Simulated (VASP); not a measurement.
A 71-atom supercell of GaN (wurtzite) holds C on the Ga site with a neighbouring N vacancy in charge state -2. It is relaxed twice: without spin polarisation (closed shell, 0 μB), and spin-polarised with the total moment held at 2 μB. A state of zero total moment with antiparallel local moments was not tried. Computed with PBE GGA, VASP's PBE PAW potentials (set 64) (plane waves; VASP). Settings: PREC = Normal, LREAL = Auto, ISYM = 0, NELECT = 286.0, EDIFF = 1E-5, 400 eV cut-off, 1×1×1 Γ-centred mesh, Gaussian smearing of 0.050 eV, potentials Ga N C.

The cell is charged, with a uniform compensating background. The supercell is sampled at Γ alone, which is coarse: total energies, pressure and levels can be off, energies of defects by several tenths of an eV.

Q: Which of these two spin states lies lower, and by how much?

A: The state with 2 μB lies lower, by 0.19 eV.

The cell is a supercell with a defect, built from GaN (wurtzite).
